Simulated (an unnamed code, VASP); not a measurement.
# NiS2 (1T NiS2 monolayer) in two plane-wave programs, part 2 of 2

Aim: how closely do two programs agree when they are given the same cell, functional and k mesh? Of the first pair: The structure shown is the end of the unnamed-code relaxation below.

VASP 6.6.1 and the unnamed code.

So far. Step 4 (Differences): The largest component of a force difference here is 20 meV/Å. A gap on the mesh is an upper bound, since the band edges may lie between its points. Where the cell holds vacuum, a pressure given here is an average over it and none of the material.

### 6. VASP: single point, PBE, start cell, pair 2

Level of this step: PBE, no spin polarisation; plane waves and PAW (Ni, S) (VASP).

The same cell, functional, mesh and smearing now go to VASP, with its own data sets.

File INCAR:

```
SYSTEM = NiS2
PREC = Accurate
ENCUT = 520
EDIFF = 1E-06
NELM = 120
ISMEAR = -1
SIGMA = 0.05
LREAL = .FALSE.
ALGO = Normal
GGA = PE
NBANDS = 17
LASPH = .TRUE.
LORBIT = 11
LWAVE = .FALSE.
LCHARG = .FALSE.
ISIF = 2
GGA_COMPAT = .FALSE.
EFERMI = MIDGAP
```

File POSCAR:

```
NiS2
1.0
    3.1418800000      0.0000000000      0.0000000000
   -1.5709400000      2.7209480000      0.0000000000
    0.0000000000      0.0000000000     15.6400000000
Ni S
1 2
Direct
    0.0000000000      0.0000000000      0.5000000000
    0.3333332721      0.6666665442      0.5844852302
    0.6666667279      0.3333334558      0.4155147698
```

File KPOINTS:

```
Automatic mesh
0
Gamma
6 6 1
0 0 0
```

Potentials, in the order of the species: Ni and S (PBE family, release 64).

Run with:

```sh
> mpirun -np 1 vasp_std
```

Numbers of over 12 decimals in the logs are rounded to 6 here.

The program printed:

```text
[... set-up lines as in an earlier step ...]
 entering main loop
       N       E                     dE             d eps       ncg     rms          rms(c)
DAV:   1     0.148620312839E+03    0.14862E+03   -0.90755E+03   238   0.109E+03
DAV:   2    -0.142982321312E+00   -0.14876E+03   -0.14209E+03   312   0.234E+02
DAV:   3    -0.166929934992E+02   -0.16550E+02   -0.16345E+02   274   0.861E+01
DAV:   4    -0.171527282191E+02   -0.45973E+00   -0.45908E+00   323   0.168E+01
[...]
DAV:  22    -0.140962973702E+02   -0.13425E-05   -0.75119E-08   233   0.297E-03    0.141E-03
DAV:  23    -0.140962989033E+02   -0.15331E-05   -0.68282E-08   204   0.250E-03    0.609E-04
DAV:  24    -0.140962990176E+02   -0.11428E-06   -0.13405E-08   208   0.979E-04
   1 F= -.14096299E+02 E0= -.14086586E+02  d E =-.194252E-01
```

From OUTCAR (step 6):

```text
  Total        2.7315123      2.7315125     -0.9765316      0.0000000      0.0000000      0.0000000
  in kB       32.7315944     32.7315969    -11.7017363      0.0000000      0.0000000      0.0000000
  external PRESSURE =      17.9204850 kB  Pullay stress =       0.0000000 kB

 POSITION                                       TOTAL-FORCE (eV/Angst)
 -----------------------------------------------------------------------------------
      0.00000      0.00000      7.82000         0.000000      0.000000      0.000000
      0.00000      1.81397      9.14135         0.000000     -0.000000     -0.363818
      1.57094      0.90698      6.49865        -0.000000      0.000000      0.363818
 -----------------------------------------------------------------------------------
    total drift:                               -0.000000     -0.000000      0.000000

  FREE ENERGIE OF THE ION-ELECTRON SYSTEM (eV)
  ---------------------------------------------------
  free  energy   TOTEN  =       -14.0962990176 eV

  energy  without entropy=      -14.0768737685  energy(sigma->0) =      -14.08658639

[... 3 further parts left out ...]
[key lines of the parts left out:]
E-fermi :  -0.9431
```

### 7. Differences

What differs besides the data sets and the points named for the pairs above, as far as they apply: the data sets hold 30 valence electrons in the unnamed code (on its default PAW (the set named soft_2) files) and 22 in VASP; the cutoff is 420 eV in the unnamed code and 520 eV in VASP. Total energies have different zeros and are not compared.

Forces (eV/Å; atoms numbered as in POSCAR):

```csv
atom,"unnamed code x, y, z","VASP x, y, z"
Ni1,"0.000, 0.000, 0.000","0.000, 0.000, 0.000"
S2,"0.000, 0.000, -0.365","0.000, 0.000, -0.364"
S3,"0.000, 0.000, 0.365","0.000, 0.000, 0.364"
```

The forces differ by 0.5 meV/Å r.m.s., which is 0.3 % of the r.m.s. force of 0.172 eV/Å (both taken over all components). Where the cell holds vacuum, a pressure given here is an average over it and none of the material.

### 8. The unnamed code: relaxation, PBE

This run makes the geometry at which the two programs are then compared.

The structure compared here is the end of the unnamed-code relaxation.

This is the run of step 5 again, met here at its other cell.

### 9. VASP: single point, PBE, cell relaxed in part, pair 3

The same cell, functional, mesh and smearing now go to VASP, with its own data sets.

INCAR, as its differences from that of step 6:

```diff
@@ -2,3 +2,3 @@
 PREC = Accurate
-ENCUT = 520
+ENCUT = 600
 EDIFF = 1E-06
```

File POSCAR:

```
NiS2
1.0
    3.3505555571      0.0000000000      0.0000000000
   -1.6752777785      2.9016662292      0.0000000000
    0.0000000000      0.0000000000     15.6400000000
Ni S
1 2
Direct
    0.0000000000      0.0000000000      0.5000000000
    0.3333333333      0.6666666667      0.5746627657
    0.6666666667      0.3333333333      0.4253372343
```

KPOINTS is that of step 6.

Run with:

```sh
> mpirun -np 1 vasp_std
```

The program printed:

```text
[... set-up lines as in an earlier step ...]
 entering main loop
       N       E                     dE             d eps       ncg     rms          rms(c)
DAV:   1     0.166159282306E+03    0.16616E+03   -0.91362E+03   238   0.116E+03
DAV:   2     0.415562146689E+01   -0.16200E+03   -0.15375E+03   299   0.248E+02
DAV:   3    -0.169560137624E+02   -0.21112E+02   -0.20721E+02   290   0.944E+01
DAV:   4    -0.175260292121E+02   -0.57002E+00   -0.56815E+00   323   0.188E+01
[...]
DAV:  21    -0.143652317268E+02   -0.12448E-04   -0.85167E-07   214   0.817E-03    0.387E-03
DAV:  22    -0.143652363449E+02   -0.46180E-05   -0.21010E-07   222   0.491E-03    0.171E-03
DAV:  23    -0.143652371525E+02   -0.80764E-06   -0.96998E-08   224   0.232E-03
   1 F= -.14365237E+02 E0= -.14365188E+02  d E =-.987399E-04
```

From OUTCAR (step 9):

```text
  Total       -0.0418385     -0.0418385     -0.0456595     -0.0000000      0.0000000      0.0000000
  in kB       -0.4408442     -0.4408442     -0.4811065     -0.0000000      0.0000000      0.0000000
  external PRESSURE =      -0.4542650 kB  Pullay stress =       0.0000000 kB

 POSITION                                       TOTAL-FORCE (eV/Angst)
 -----------------------------------------------------------------------------------
      0.00000      0.00000      7.82000        -0.000000      0.000000      0.000000
     -0.00000      1.93444      8.98773        -0.000000     -0.000000     -0.017103
      1.67528      0.96722      6.65227         0.000000      0.000000      0.017103
 -----------------------------------------------------------------------------------
    total drift:                               -0.000000     -0.000000      0.000000

  FREE ENERGIE OF THE ION-ELECTRON SYSTEM (eV)
  ---------------------------------------------------
  free  energy   TOTEN  =       -14.3652371525 eV

  energy  without entropy=      -14.3651384126  energy(sigma->0) =      -14.36518778

[... 1 part as in an earlier step ...]

[... 2 further parts left out ...]
[key lines of the parts left out:]
E-fermi :  -1.6946
```

### 10. Comparison

What differs besides the data sets and the points named for the pairs above, as far as they apply: the data sets hold 30 valence electrons in the unnamed code (on its default PAW (the set named soft_2) files) and 22 in VASP. Total energies have different zeros and are not compared.

Both answers:

```csv
quantity,unnamed code,VASP,difference
pressure (GPa),0.01,-0.05,+0.05
gap on the k mesh (eV),0.822,0.783,+0.038
```

The largest component of a force difference here is 19 meV/Å. A gap on the mesh is an upper bound, since the band edges may lie between its points. Where the cell holds vacuum, a pressure given here is an average over it and none of the material.

### 11. Summary of results

* difference in gap on the k mesh (single point, PBE, cell relaxed in part, pair 1): 0.038 eV
* r.m.s. force difference (single point, PBE, cell relaxed in part, pair 1): 9.2 meV/Å
* r.m.s. force difference (single point, PBE, start cell, pair 2): 0.48 meV/Å
* difference in gap on the k mesh (single point, PBE, cell relaxed in part, pair 3): 0.038 eV
* r.m.s. force difference (single point, PBE, cell relaxed in part, pair 3): 9.0 meV/Å

In words: The r.m.s. force difference is 9.2 meV/Å (single point, PBE, cell relaxed in part, pair 1), within the 12 meV/Å picked in this series as the mark of a large difference. The data sets hold unlike numbers of valence electrons (30 in the unnamed code and 22 in VASP), so part of the differences may come from the potentials. 1 further pair of this series is not shown here. How closely two codes agree says nothing of how well the functional describes the real material.

[Lines on the potential files, build, host, timing and source positions are cut from VASP's logs without a mark.]

[Logs are printed without paths, hosts, clocks, repeated set-up lines and the standing remarks that a program may print on its own settings, such as how far it seeks lower states.]

[Hosts, paths, dates, database ids (printed as entryN), source tags and the programs' standing remarks are cut or masked in the printed files.]

[VASP runs that did not converge can be left out without a line of their own.]
